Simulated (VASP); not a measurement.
Given:

```
KNbO3
1.0
    2.92943     1.69131     2.40209
   -2.92943     1.69131     2.40209
    0.00000    -3.38261     2.40209
K Nb O
1 1 3
Cartesian
  0.00000   0.00000   7.11064
  0.00000   0.00000   3.58108
  1.46000   0.84293   4.58751
 -1.46000   0.84293   4.58751
  0.00000  -1.68586   4.58751
```

Computed with PBEsol GGA, VASP's PBE PAW potentials (set 64) (plane waves; VASP). Settings: 400 eV cut-off, 7×7×7 Γ-centred mesh, Fermi-Dirac smearing of 0.050 eV, potentials K_sv Nb_sv O.

At this cut-off the stress carries a Pulay error, which pulls relaxed volumes low. Energy and stress use the plane-wave basis of the starting cell.

Q: The ions, cell shape and volume are relaxed. Which structure does the run end with?

A: 
```
KNbO3
1.0
    2.81534     1.62544     2.30417
   -2.81534     1.62544     2.30417
    0.00000    -3.25087     2.30417
K Nb O
1 1 3
Direct
  0.98465   0.98465   0.98465
  0.49431   0.49431   0.49431
  0.97137   0.47157   0.47157
  0.47157   0.97137   0.47157
  0.47157   0.47157   0.97137
```
Space group R3m (160), at a tolerance of 0.03 Å.

Q: How do energy and volume change from the first to the last step?

A: The energy (σ→0) changes by -105.5 meV/atom and the volume by -11.4 %, in 18 ionic steps.

The structure comes from a computed database's KNbO3 entry (R3m); how it stands against other phases isn't given here. This run relaxes it. Symmetry was kept, so distortions that lower it aren't found. The run is one of a series of settings (EDIFFG = -0.01, IBRION = 2, ISIF = 3, NSW = 50 against the base run), some of them coarse on purpose.
